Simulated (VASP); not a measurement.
Here is the system, an idealised SbAs cell with both atoms held on inversion centres, so that each has six equal bonds of 2.90 Å. Ordinary SbAs has the layered arsenic-type structure, with three short and three long bonds:

```xyz
2
Lattice="2.0440 1.1801 3.3822 -2.0440 1.1801 3.3822 0.0000 -2.3602 3.3822" Properties=species:S:1:pos:R:3 pbc="T T T"
As     0.0000     2.3602     6.7644
Sb     0.0000     0.0000     5.0733
```

Method: r2SCAN meta-GGA, VASP's PBE PAW potentials (set 64) (plane waves; VASP). Numerical set-up: 400 eV cut-off, 12×12×12 Γ-centred mesh, tetrahedra with Blöchl corrections, potentials As Sb.

Unless said otherwise, spin-orbit coupling is left out, though it shifts the bands of the heavy elements here.

Question: Tabulate the total density of states (states/eV per cell) against energy (eV; zero at the valence-band maximum or, without a gap, the Fermi level).

Answer: 
(E (eV), DOS (states/eV)): (-9.98, 0.80); (-9.86, 1.05); (-9.62, 1.26); (-9.50, 0.93); (-9.26, 0.78); (-9.14, 0.72); (-8.90, 0.65); (-8.78, 0.63); (-8.66, 0.60); (-8.42, 0.54); (-8.30, 0.53); (-8.06, 0.37); (-7.94, 0.33); (-7.82, 0.29); (-7.58, 0.21); (-7.46, 0.20); (-7.22, 0.17); (-7.10, 0.15); (-6.86, 0.12); (-6.74, 0.11); (-6.62, 0.10); (-6.38, 0.26); (-6.26, 0.28); (-6.02, 0.39); (-5.90, 0.43); (-5.78, 0.48); (-5.54, 0.56); (-5.42, 0.57); (-5.18, 0.63); (-5.06, 0.72); (-4.82, 0.79); (-4.70, 0.83); (-4.58, 0.90); (-4.34, 1.09); (-4.22, 1.26); (-3.98, 1.29); (-3.86, 1.30); (-3.74, 1.26); (-3.50, 1.26); (-3.38, 1.26); (-3.14, 1.26); (-3.02, 1.24); (-2.78, 1.22); (-2.66, 1.21); (-2.54, 1.20); (-2.30, 1.23); (-2.18, 1.21); (-1.94, 1.19); (-1.82, 1.14); (-1.70, 1.12); (-1.46, 1.02); (-1.34, 0.95); (-1.10, 0.86); (-0.98, 0.94); (-0.74, 1.27); (-0.62, 1.19); (-0.50, 0.94); (-0.26, 0.55); (-0.14, 0.34); (0.10, 0.25); (0.22, 0.42); (0.34, 0.70); (0.58, 1.13); (0.70, 1.19); (0.94, 1.10); (1.06, 1.02); (1.30, 0.90); (1.42, 0.87); (1.54, 0.87); (1.78, 0.88); (1.90, 0.88); (2.14, 0.87); (2.26, 0.87); (2.38, 0.87); (2.62, 0.90); (2.74, 0.95); (2.98, 1.11); (3.10, 1.21); (3.34, 1.33); (3.46, 1.32)
Within 2 eV below the Fermi level the largest weight inside VASP's projection spheres is As p, then Sb p.

The structure comes from a measured SbAs entry (R-3m) of the Crystallography Open Database, whose conditions weren't checked. It was relaxed first, but symmetry kept the atoms on their inversion centres, so the distortion into short and long bonds couldn't form. The density of states near the Fermi level is that of this undistorted structure.
